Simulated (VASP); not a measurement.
# DyN (Pm-3m) in VASP: notebook, part 2 of 2

VASP 6.6.1. Earlier steps stand in the parts before.

## 3. Single point, LDA+U, collinear spin, ferromagnetic start

INCAR reads:

```
ALGO     = Normal         # electronic algorithm
EDIFF    = 1E-6           # SCF threshold, eV
ENCUT    = 600            # plane-wave cutoff, eV
GGA      = CA             # functional
GGA_COMPAT= F            
ISIF     = 2              # what is computed and relaxed
ISMEAR   = 0              # smearing method
ISPIN    = 2              # spin polarisation
LASPH    = T              # aspherical terms in the spheres
LCHARG   = F              # write CHGCAR
LDAU     = T              # DFT+U
LDAUJ    = 0 0          
LDAUL    = 3 -1           # shell
LDAUPRINT= 1            
LDAUTYPE = 2            
LDAUU    = 5 0            # U, eV
LMAXMIX  = 6              # l up to which the mixer works
LORBIT   = 11             # projections on sites
LREAL    = F              # projectors in reciprocal space
LWAVE    = F              # write WAVECAR
MAGMOM   = 5 0            # initial moments
NBANDS   = 24             # bands
NELM     = 200            # most SCF steps
PREC     = Accurate       # precision mode
SIGMA    = 0.05           # smearing width, eV
```

KPOINTS reads:

```
k-points
0
Gamma
  6 6 6
```

POSCAR reads:

```
DyN
1.0
    2.9623967600      0.0000000000      0.0000000000
    0.0000000000      2.9623967600      0.0000000000
    0.0000000000      0.0000000000      2.9623967600
Dy N
1 1
Direct
    0.0000000000      0.0000000000      0.0000000000
    0.5000000000      0.5000000000      0.5000000000
```

Potentials or basis: VASP PAW PBE potentials, release 64 (Dy, N).

Run with:

```console
cat potpaw_PBE.64/Dy/POTCAR potpaw_PBE.64/N/POTCAR > POTCAR
mpirun -np 1 vasp_std > vasp.out
```

OUTCAR:

```text
EDIFF = 1E-6
   ENCUT = 600
   GGA = CA
   ISIF = 2
   ISMEAR = 0
   ISPIN = 2
   LASPH = T
   LORBIT = 11
   LREAL = F
   NELM = 200
   PREC = Accurate

 ion  position               nearest neighbor table
   1  0.000  0.000  0.000-   2 2.57   2 2.57   2 2.57   2 2.57   2 2.57   2 2.57   2 2.57   2 2.57

   2  0.500  0.500  0.500-   1 2.57   1 2.57   1 2.57   1 2.57   1 2.57   1 2.57   1 2.57   1 2.57

  LATTYP: Found a simple cubic cell.
 ALAT       =     2.9623967600

  Lattice vectors:

 A1 = (   2.9623967600,   0.0000000000,   0.0000000000)
 A2 = (   0.0000000000,   2.9623967600,   0.0000000000)
 A3 = (   0.0000000000,   0.0000000000,   2.9623967600)

Analysis of symmetry for initial positions (statically):
=====================================================================
 Subroutine PRICEL returns:
 Original cell was already a primitive cell.

 Routine SETGRP: Setting up the symmetry group for a
 simple cubic supercell.

 Subroutine GETGRP returns: Found 48 space group operations
 (whereof 48 operations were pure point group operations)
 out of a pool of 48 trial point group operations.

The static configuration has the point symmetry O_h .

Analysis of symmetry for dynamics (positions and initial velocities):
=====================================================================
 Subroutine PRICEL returns:
 Original cell was already a primitive cell.

 Routine SETGRP: Setting up the symmetry group for a
 simple cubic supercell.

 Subroutine GETGRP returns: Found 48 space group operations
 (whereof 48 operations were pure point group operations)
 out of a pool of 48 trial point group operations.

The dynamic configuration has the point symmetry O_h .

Analysis of structural, dynamic, and magnetic symmetry:
=====================================================================
 Subroutine PRICEL returns:
 Original cell was already a primitive cell.

 Routine SETGRP: Setting up the symmetry group for a
 simple cubic supercell.

 Subroutine GETGRP returns: Found 48 space group operations
 (whereof 48 operations were pure point group operations)
[... 168 lines left out ...]
  o =  0.0082  v =  0.0000  0.0000  0.0000  0.0000  0.0000  0.0000  0.0000  0.0000  0.0000 -0.0000 -0.0000 -0.0003  1.0000 -0.0003      0.0000  0.0000  0.0000  0.0000  0.0000  0.0000  0.0000  0.0000  0.0000  0.0000  0.0000  0.0000  0.0000  0.0000
  o =  0.0346  v =  0.0000  0.0000  0.0000  0.0000  0.0000  0.0000  0.0000  0.0000 -1.0000 -0.0000 -0.0000 -0.0000  0.0000 -0.0000      0.0000  0.0000  0.0000  0.0000  0.0000  0.0000  0.0000  0.0000  0.0000  0.0000  0.0000  0.0000  0.0000  0.0000
  o =  0.7574  v =  0.0000  0.0000  0.0000  0.0000  0.0000  0.0000  0.0000 -0.7906  0.0000 -0.6124 -0.0000 -0.0000 -0.0000 -0.0000      0.0000  0.0000  0.0000  0.0000  0.0000  0.0000  0.0000  0.0000  0.0000  0.0000  0.0000  0.0000  0.0000  0.0000
  o =  0.7574  v =  0.0000  0.0000  0.0000  0.0000  0.0000  0.0000  0.0000  0.0000 -0.0000  0.0000  0.0001  0.6124  0.0000 -0.7906      0.0000  0.0000  0.0000  0.0000  0.0000  0.0000  0.0000  0.0000  0.0000  0.0000  0.0000  0.0000  0.0000  0.0000
  o =  0.7574  v =  0.0000  0.0000  0.0000  0.0000  0.0000  0.0000  0.0000  0.0000  0.0000 -0.0000  1.0000 -0.0001  0.0000  0.0001      0.0000  0.0000  0.0000  0.0000  0.0000  0.0000  0.0000  0.0000  0.0000  0.0000  0.0000  0.0000  0.0000  0.0000
  o =  0.9934  v =  0.0000 -0.0000  0.0000  1.0000 -0.0004  0.0000  0.0005  0.0000  0.0000  0.0000  0.0000  0.0000  0.0000  0.0000      0.0000  0.0000  0.0000  0.0000  0.0000  0.0000  0.0000  0.0000  0.0000  0.0000  0.0000  0.0000  0.0000  0.0000
  o =  0.9934  v = -0.0016  0.0000 -0.0013  0.0007  0.6124  0.0000 -0.7906  0.0000  0.0000  0.0000  0.0000  0.0000  0.0000  0.0000      0.0000  0.0000  0.0000  0.0000  0.0000  0.0000  0.0000  0.0000  0.0000  0.0000  0.0000  0.0000  0.0000  0.0000
  o =  0.9934  v =  0.7906 -0.0000  0.6124 -0.0000  0.0013  0.0000 -0.0016  0.0000  0.0000  0.0000  0.0000  0.0000  0.0000  0.0000      0.0000  0.0000  0.0000  0.0000  0.0000  0.0000  0.0000  0.0000  0.0000  0.0000  0.0000  0.0000  0.0000  0.0000
  o =  0.9985  v =  0.0001 -0.0000 -0.0001  0.0000 -0.7902 -0.0300 -0.6121  0.0000  0.0000  0.0000  0.0000  0.0000  0.0000  0.0000      0.0000  0.0000  0.0000  0.0000  0.0000  0.0000  0.0000  0.0000  0.0000  0.0000  0.0000  0.0000  0.0000  0.0000
  o =  0.9985  v =  0.6124  0.0000 -0.7906 -0.0000  0.0001 -0.0000  0.0001  0.0000  0.0000  0.0000  0.0000  0.0000  0.0000  0.0000      0.0000  0.0000  0.0000  0.0000  0.0000  0.0000  0.0000  0.0000  0.0000  0.0000  0.0000  0.0000  0.0000  0.0000
  o =  0.9985  v =  0.0000 -0.0000 -0.0000 -0.0000 -0.0237  0.9995 -0.0184  0.0000  0.0000  0.0000  0.0000  0.0000  0.0000  0.0000      0.0000  0.0000  0.0000  0.0000  0.0000  0.0000  0.0000  0.0000  0.0000  0.0000  0.0000  0.0000  0.0000  0.0000
  o =  1.0069  v =  0.0000 -1.0000 -0.0000 -0.0000  0.0000 -0.0000 -0.0000  0.0000  0.0000  0.0000  0.0000  0.0000  0.0000  0.0000      0.0000  0.0000  0.0000  0.0000  0.0000  0.0000  0.0000  0.0000  0.0000  0.0000  0.0000  0.0000  0.0000  0.0000

 number of electron      25.0000018 magnetization       4.6956617

 Free energy of the ion-electron system (eV)
  ---------------------------------------------------
  ext. energy  EPLUGINS =         0.00000000
  ---------------------------------------------------
  free energy    TOTEN  =       -17.09069954 eV

  energy without entropy =      -17.08311765  energy(sigma->0) =      -17.08690859

 E-fermi :   4.2712     XC(G=0): -13.0832

 val. band max:        4.2628354407   @ k =   0.5000   0.1667   0.1667
 cond. band min:       4.2772094427   @ k =   0.5000   0.5000   0.1667
 fundamental gap:      0.0143740020
 Fermi energy:         4.2711939683

 spin component 1

 k-point     1 :       0.0000    0.0000    0.0000
  band No.  band energies     occupation
      1     -41.5630      1.00000
      2     -16.7597      1.00000
      3     -16.7597      1.00000
      4     -16.7597      1.00000
      5      -9.1662      1.00000
      6      -0.8027      1.00000
[... 529 lines left out ...]
     23      16.7196      0.00000
     24      25.6723      0.00000
 Fermi energy:         4.2711939683

 spin component 2

 k-point     1 :       0.0000    0.0000    0.0000
  band No.  band energies     occupation
      1     -39.7284      1.00000
      2     -15.3721      1.00000
      3     -15.3721      1.00000
      4     -15.3721      1.00000
      5      -9.0806      1.00000
      6       3.5191      1.00000
[... 529 lines left out ...]
     23      17.4004      0.00000
     24      27.0388      0.00000

------------------------ aborting loop because EDIFF is reached ----------------------------------------

  FORCE on cell =-STRESS in cart. coord.  units (eV):
  Direction    XX          YY          ZZ          XY          YZ          ZX
  --------------------------------------------------------------------------------------
  -------------------------------------------------------------------------------------
  Total       -0.7148220     -0.7148220     -0.7148220     -0.0000000     -0.0000000     -0.0000000
  in kB      -44.0533392    -44.0533392    -44.0533392     -0.0000000     -0.0000000     -0.0000000
  external PRESSURE =     -44.0533392 kB  Pullay stress =       0.0000000 kB

 VOLUME and BASIS-vectors are now :
 -----------------------------------------------------------------------------
  energy-cutoff  :      600.00
  volume of cell :       26.00
      direct lattice vectors                 reciprocal lattice vectors
     2.962396760  0.000000000  0.000000000     0.337564506  0.000000000  0.000000000
     0.000000000  2.962396760  0.000000000     0.000000000  0.337564506  0.000000000
     0.000000000  0.000000000  2.962396760     0.000000000  0.000000000  0.337564506

 POSITION                                       TOTAL-FORCE (eV/Angst)
 -----------------------------------------------------------------------------------
      0.00000      0.00000      0.00000         0.000000      0.000000      0.000000
      1.48120      1.48120      1.48120         0.000000      0.000000      0.000000
 -----------------------------------------------------------------------------------
    total drift:                                0.000000      0.000000      0.000000

  FREE ENERGIE OF THE ION-ELECTRON SYSTEM (eV)
  ---------------------------------------------------
  free  energy   TOTEN  =       -17.0906995421 eV

  energy  without entropy=      -17.0831176453  energy(sigma->0) =      -17.08690859

 total charge

# of ion       s       p       d       f       tot
--------------------------------------------------
    1        2.107   5.877   0.626   9.302  17.912
    2        1.232   2.346   0.000   0.000   3.578
--------------------------------------------------
tot          3.339   8.224   0.626   9.302  21.491

 magnetization (x)

# of ion       s       p       d       f       tot
--------------------------------------------------
    1        0.004  -0.050   0.011   4.648   4.613
    2       -0.001   0.006   0.000   0.000   0.006
--------------------------------------------------
tot          0.004  -0.044   0.011   4.648   4.619
```

It took 2.4 min on 1 thread of Intel Xeon 8481C, shared host; peak memory 0.16 GiB.

Results:

| Property | Result |
| --- | --- |
| Free energy | -17.0907 eV |
| Pressure | -4.4 GPa |
| Net moment | 4.70 μB per cell |
| Site moments | Dy +4.61; N +0.01 μB |
| Valence electrons inside the program's atomic spheres | Dy 17.91; N 3.58 |

Levels at points of the mesh, in eV from the Fermi level:
Spin up:
```tsv
k point	band 12	band 13	band 14	band 15	band 16	band 17	band 18	band 19
(0.00, 0.00, 0.00)	-4.24	-0.06	-0.06	0.49	0.49	0.49	5.38	8.68
(0.50, 0.00, 0.00)	-4.05	-4.05	-1.01	-1.01	1.20	7.32	8.69	8.69
(0.50, 0.50, 0.00)	-3.99	-1.56	-1.56	0.72	1.39	4.04	5.23	5.23
(0.50, 0.50, 0.50)	-4.67	-4.23	-4.23	-4.23	8.93	8.93	8.93	12.35
```
Spin down:
```tsv
k point	band 6	band 7	band 8	band 9	band 10	band 11	band 12	band 13	band 14	band 15
(0.00, 0.00, 0.00)	-0.75	-0.75	-0.75	0.23	0.23	1.25	1.25	1.25	3.39	3.61
(0.50, 0.00, 0.00)	-4.68	-0.89	-0.89	-0.27	0.06	0.06	1.54	3.21	3.30	3.78
(0.50, 0.50, 0.00)	-1.74	-1.74	-0.09	-0.09	0.17	0.23	1.75	3.84	3.84	3.85
(0.50, 0.50, 0.50)	-4.53	-4.53	-4.53	-0.14	-0.14	-0.14	3.42	3.91	3.91	3.91
```

Eigenvalues of the final occupation matrices:
```
    site  spin  trace                         eigenvalues
site 1 f     1   6.98  0.99 0.99 0.99 1.00 1.00 1.00 1.01
site 1 f     2   2.33  0.01 0.01 0.01 0.03 0.76 0.76 0.76
```

Caveat: the magnetic or orbital state may not be the lowest; the cell stands under tension; the PAW data sets were made with another functional, which shifts forces and pressure a little; spin-orbit coupling is left out, which moves the levels of the heavy elements.

## 4. Single point, LDA+U, collinear spin

INCAR reads:

```
PREC     = Accurate       # precision mode
ENCUT    = 600            # plane-wave cutoff, eV
EDIFF    = 1E-6           # SCF threshold, eV
ISMEAR   = 0              # smearing method
SIGMA    = 0.05           # smearing width, eV
LREAL    = False          # projectors in reciprocal space
LASPH    = True           # aspherical terms in the spheres
NELM     = 200            # most SCF steps
ALGO     = Normal         # electronic algorithm
ISIF     = 2              # what is computed and relaxed
LWAVE    = False          # write WAVECAR
LCHARG   = False          # write CHGCAR
ISPIN    = 2              # spin polarisation
MAGMOM   = 5.3 -0.28      # initial moments
LORBIT   = 11             # projections on sites
NUPDOWN  = 4.5            # fixed moment
LMAXMIX  = 6              # l up to which the mixer works
LDAU     = True           # DFT+U
LDAUTYPE = 2            
LDAUL    = 3 -1           # shell
LDAUU    = 5 0            # U, eV
LDAUJ    = 0 0          
LDAUPRINT= 1            
GGA      = CA             # functional
NBANDS   = 24             # bands
GGA_COMPAT= False
```

KPOINTS reads:

```
regular mesh
0
Gamma
  6 6 6
```

POSCAR is that of step 3.

Potentials or basis: VASP PAW PBE potentials, release 64 (Dy, N).

Run with:

```console
cat potpaw_PBE.64/Dy/POTCAR potpaw_PBE.64/N/POTCAR > POTCAR
mpirun -np 1 vasp_std > vasp.out
```

OUTCAR:

```text
PREC = Accurate
   ENCUT = 600
   EDIFF = 1E-6
   ISMEAR = 0
   LREAL = False
   LASPH = True
   NELM = 200
   ISIF = 2
   ISPIN = 2
   LORBIT = 11
   NUPDOWN = 4.5
   GGA = CA

 ion  position               nearest neighbor table
   1  0.000  0.000  0.000-   2 2.57   2 2.57   2 2.57   2 2.57   2 2.57   2 2.57   2 2.57   2 2.57

   2  0.500  0.500  0.500-   1 2.57   1 2.57   1 2.57   1 2.57   1 2.57   1 2.57   1 2.57   1 2.57

  LATTYP: Found a simple cubic cell.
 ALAT       =     2.9623967600

  Lattice vectors:

 A1 = (   2.9623967600,   0.0000000000,   0.0000000000)
 A2 = (   0.0000000000,   2.9623967600,   0.0000000000)
 A3 = (   0.0000000000,   0.0000000000,   2.9623967600)

Analysis of symmetry for initial positions (statically):
=====================================================================
 Subroutine PRICEL returns:
 Original cell was already a primitive cell.

 Routine SETGRP: Setting up the symmetry group for a
 simple cubic supercell.

 Subroutine GETGRP returns: Found 48 space group operations
 (whereof 48 operations were pure point group operations)
 out of a pool of 48 trial point group operations.

The static configuration has the point symmetry O_h .

Analysis of symmetry for dynamics (positions and initial velocities):
=====================================================================
 Subroutine PRICEL returns:
 Original cell was already a primitive cell.

 Routine SETGRP: Setting up the symmetry group for a
 simple cubic supercell.

 Subroutine GETGRP returns: Found 48 space group operations
 (whereof 48 operations were pure point group operations)
 out of a pool of 48 trial point group operations.

The dynamic configuration has the point symmetry O_h .

Analysis of structural, dynamic, and magnetic symmetry:
=====================================================================
 Subroutine PRICEL returns:
 Original cell was already a primitive cell.

[... 190 lines left out ...]
  ext. energy  EPLUGINS =         0.00000000
  ---------------------------------------------------
  free energy    TOTEN  =       -16.95464070 eV

  energy without entropy =      -16.94034860  energy(sigma->0) =      -16.94749465

 E-fermi :   4.3152     XC(G=0): -13.0766

 val. band max:        4.3275643547   @ k =   0.5000   0.1667   0.1667
 cond. band min:       4.3222449369   @ k =   0.5000   0.3333   0.1667
 fundamental gap:     -0.0053194178
 Fermi energy:         4.3303360839

 spin component 1

 k-point     1 :       0.0000    0.0000    0.0000
  band No.  band energies     occupation
      1     -41.5176      1.00000
      2     -16.7318      1.00000
      3     -16.7318      1.00000
      4     -16.7318      1.00000
      5      -8.9848      1.00000
      6      -0.4902      1.00000
[... 529 lines left out ...]
     23      16.6925      0.00000
     24      25.6962      0.00000
 Fermi energy:         4.3152442223

 spin component 2

 k-point     1 :       0.0000    0.0000    0.0000
  band No.  band energies     occupation
      1     -39.6621      1.00000
      2     -15.3163      1.00000
      3     -15.3163      1.00000
      4     -15.3163      1.00000
      5      -9.1554      1.00000
      6       4.0466      1.00000
[... 529 lines left out ...]
     23      17.5848      0.00000
     24      27.0586      0.00000

------------------------ aborting loop because EDIFF is reached ----------------------------------------

  FORCE on cell =-STRESS in cart. coord.  units (eV):
  Direction    XX          YY          ZZ          XY          YZ          ZX
  --------------------------------------------------------------------------------------
  -------------------------------------------------------------------------------------
  Total       -0.1955401     -0.1955401     -0.1955401     -0.0000000      0.0000000      0.0000000
  in kB      -12.0508212    -12.0508212    -12.0508212     -0.0000000      0.0000000      0.0000000
  external PRESSURE =     -12.0508212 kB  Pullay stress =       0.0000000 kB

 VOLUME and BASIS-vectors are now :
 -----------------------------------------------------------------------------
  energy-cutoff  :      600.00
  volume of cell :       26.00
      direct lattice vectors                 reciprocal lattice vectors
     2.962396760  0.000000000  0.000000000     0.337564506  0.000000000  0.000000000
     0.000000000  2.962396760  0.000000000     0.000000000  0.337564506  0.000000000
     0.000000000  0.000000000  2.962396760     0.000000000  0.000000000  0.337564506

 POSITION                                       TOTAL-FORCE (eV/Angst)
 -----------------------------------------------------------------------------------
      0.00000      0.00000      0.00000         0.000000      0.000000      0.000000
      1.48120      1.48120      1.48120         0.000000      0.000000      0.000000
 -----------------------------------------------------------------------------------
    total drift:                                0.000000      0.000000      0.000000

  FREE ENERGIE OF THE ION-ELECTRON SYSTEM (eV)
  ---------------------------------------------------
  free  energy   TOTEN  =       -16.9546407002 eV

  energy  without entropy=      -16.9403485961  energy(sigma->0) =      -16.94749465

 total charge

# of ion       s       p       d       f       tot
--------------------------------------------------
    1        2.108   5.877   0.618   9.315  17.917
    2        1.231   2.350   0.000   0.000   3.581
--------------------------------------------------
tot          3.339   8.227   0.618   9.315  21.499

 magnetization (x)

# of ion       s       p       d       f       tot
--------------------------------------------------
    1        0.008  -0.044   0.053   4.625   4.642
    2       -0.006  -0.172   0.000   0.000  -0.177
--------------------------------------------------
tot          0.002  -0.216   0.053   4.625   4.464
```

Run time: 51 s. Hardware: 1 thread of Intel Xeon (Emerald Rapids), shared host; peak memory 0.17 GiB.

Results:

```yaml
Free_energy: -16.9546 eV
Pressure: -1.2 GPa
Net_moment: 4.50 μB per cell
Site_moments: Dy +4.64; N -0.18 μB
Valence_electrons_inside_the_program's_atomic_spheres: Dy 17.92; N 3.58
```

Eigenvalues of the final occupation matrices:
| site | spin | trace | eigenvalues |
| --- | --- | --- | --- |
| site 1 f | 1 | 6.98 | 0.99 0.99 0.99 1.00 1.00 1.00 1.00 |
| site 1 f | 2 | 2.35 | 0.01 0.01 0.01 0.03 0.76 0.76 0.76 |

Caveat: the magnetic or orbital state may not be the lowest; the PAW data sets were made with another functional, which shifts forces and pressure a little; spin-orbit coupling is left out, which moves the levels of the heavy elements; the total moment is fixed, so each spin has its own Fermi level and the state may be an excited one.
